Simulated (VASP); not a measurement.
Here is the system:

```
MnSnI3
1.0
    6.10909     0.00000     0.00000
    0.00000     6.10909     0.00000
    0.00000     0.00000     6.10909
Sn I Mn
1 3 1
Direct
  0.50000   0.50000   0.50000
  0.00000   0.50000   0.50000
  0.50000   0.00000   0.50000
  0.50000   0.50000   0.00000
  0.00000   0.00000   0.00000
```
Starting moments (μB, in the order of the record's atoms Sn I I I Mn): 0.0 0.0 0.0 0.0 5.0.

These are r2SCAN meta-GGA, VASP's PBE PAW potentials (set 64) (plane waves; VASP) values and carry that method's errors. Numerical set-up: 400 eV cut-off, 4×4×4 Γ-centred mesh, tetrahedra with Blöchl corrections, potentials Sn_d I Mn_pv.

The cores are frozen, which limits the accuracy of field gradients. The moments were started parallel, and other spin orders were not tried in this run.

Question: Give the principal components of the electric field gradient (V/Å²) and the asymmetry η at each nucleus.

Answer: 
| atom | Vxx | Vyy | Vzz | η |
|---|---|---|---|---|
| Sn1 | 0.0 | 0.0 | 0.0 | - |
| I2 | -162.5 | -162.5 | 325.0 | 0.00 |
| I3 | -162.5 | -162.5 | 325.0 | 0.00 |
| I4 | -162.5 | -162.5 | 325.0 | 0.00 |
| Mn5 | 0.0 | 0.0 | 0.0 | - |

Take this cell as a hypothetical compound: it follows an entry (Pm-3m) of the Crystallography Open Database that lists Mn in the large twelvefold site of a tin iodide perovskite, which is far too big for Mn and normally holds caesium or an organic cation. The cubic symmetry was kept. It was relaxed first, which changed the volume by -9 %.
